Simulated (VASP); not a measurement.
All values below come from PBE GGA with D3 dispersion (zero damping), VASP's PBE PAW potentials (set 64) (plane waves; VASP 6.6.1).

VASP ran on this input.

POSCAR:
```
TlBr
4.1053640
  1.0000001030   0.0000000000   0.0000000000
  0.0000000000   1.0000001030   0.0000000000
  0.0000000000   0.0000000000   1.0000001030
Tl Br
1 1
Cart
  0.0000000000   0.0000000000   0.0000000000
  0.5000000515   0.5000000515   0.5000000515
```

**KPOINTS**
```
k-points along high-symmetry lines
15
Line-mode
Reciprocal
  0.000000   0.000000   0.000000 ! GAMMA
  0.000000   0.500000   0.000000 ! X

  0.000000   0.500000   0.000000 ! X
  0.500000   0.500000   0.000000 ! M

  0.500000   0.500000   0.000000 ! M
  0.000000   0.000000   0.000000 ! GAMMA

  0.000000   0.000000   0.000000 ! GAMMA
  0.500000   0.500000   0.500000 ! R

  0.500000   0.500000   0.500000 ! R
  0.000000   0.500000   0.000000 ! X

  0.500000   0.500000   0.500000 ! R
  0.500000   0.500000   0.000000 ! M
```

**INCAR**
```
SYSTEM = TlBr
PREC = Accurate
ENCUT = 520
EDIFF = 1E-7
NELM = 100
ALGO = Normal
LREAL = .FALSE.
LASPH = .TRUE.
ISMEAR = 0
SIGMA = 0.05
GGA = PE
IVDW = 11
LMAXMIX = 4
LWAVE = .FALSE.
LCHARG = .FALSE.
LORBIT = 11
ICHARG = 11
```

POTCAR, in this order: Tl_d Br (PBE.64 set). Program: vasp_std. Read from the step before: CHGCAR.

Output

**OSZICAR**
```
       N       E                     dE             d eps       ncg     rms          rms(c)
DAV:   1     0.940049364853E+02    0.94005E+02   -0.97813E+03  2592   0.122E+03
DAV:   2    -0.138475909897E+01   -0.95390E+02   -0.92807E+02  3108   0.243E+02
DAV:   3    -0.535918308956E+01   -0.39744E+01   -0.38516E+01  2832   0.423E+01
DAV:   4    -0.538520135221E+01   -0.26018E-01   -0.26016E-01  3060   0.399E+00
DAV:   5    -0.538541220057E+01   -0.21085E-03   -0.21085E-03  2850   0.378E-01
DAV:   6    -0.538541660636E+01   -0.44058E-05   -0.44058E-05  3042   0.521E-02
DAV:   7    -0.538541672420E+01   -0.11784E-06   -0.11786E-06  2976   0.809E-03
DAV:   8    -0.538541672727E+01   -0.30714E-08   -0.30637E-08  2196   0.135E-03
   1 F= -.59060046E+01 E0= -.59060046E+01  d E =-.111262E-17
```

### OUTCAR
```
 val. band max:        1.4374456176   @ k =   0.0000   0.5000   0.0000

 cond. band min:       3.5248557739   @ k =   0.0000   0.5000   0.0000



 k-point     1 :       0.0000    0.0000    0.0000
  band No.  band energies     occupation
      1     -11.7836      2.00000
      2      -8.5146      2.00000
      3      -8.5146      2.00000
      4      -8.3803      2.00000
      5      -8.3803      2.00000
      6      -8.3803      2.00000
      7      -3.0040      2.00000
      8       0.5180      2.00000
      9       0.5180      2.00000
     10       0.5180      2.00000
     11       8.3512      0.00000
     12       8.3512      0.00000
     13       8.3512      0.00000
     14       8.6887      0.00000

 k-point     2 :       0.0000    0.0357    0.0000
  band No.  band energies     occupation
      1     -11.7816      2.00000
      2      -8.5145      2.00000
      3      -8.5133      2.00000
      4      -8.3808      2.00000
      5      -8.3808      2.00000
      6      -8.3803      2.00000
      7      -3.0110      2.00000
      8       0.5213      2.00000
      9       0.5226      2.00000
     10       0.5226      2.00000
     11       8.1223      0.00000
     12       8.3370      0.00000
     13       8.3370      0.00000
     14       8.6969      0.00000

 k-point     3 :       0.0000    0.0714    0.0000
  band No.  band energies     occupation
      1     -11.7755      2.00000
      2      -8.5142      2.00000
      3      -8.5096      2.00000
      4      -8.3824      2.00000
      5      -8.3824      2.00000
      6      -8.3801      2.00000
      7      -3.0316      2.00000
      8       0.5318      2.00000
      9       0.5364      2.00000
     10       0.5364      2.00000
     11       7.7372      0.00000
     12       8.2951      0.00000
     13       8.2951      0.00000
     14       8.7214      0.00000

 k-point     4 :       0.0000    0.1071    0.0000
  band No.  band energies     occupation
      1     -11.7656      2.00000
...
```

The density is held fixed in this step, so its total energy and stress have no physical meaning. Unless said otherwise, spin-orbit coupling is left out, though it shifts the bands of the heavy elements here.

The compound is TlBr in the CsCl type structure. It was relaxed first, which changed the volume by +9 %.
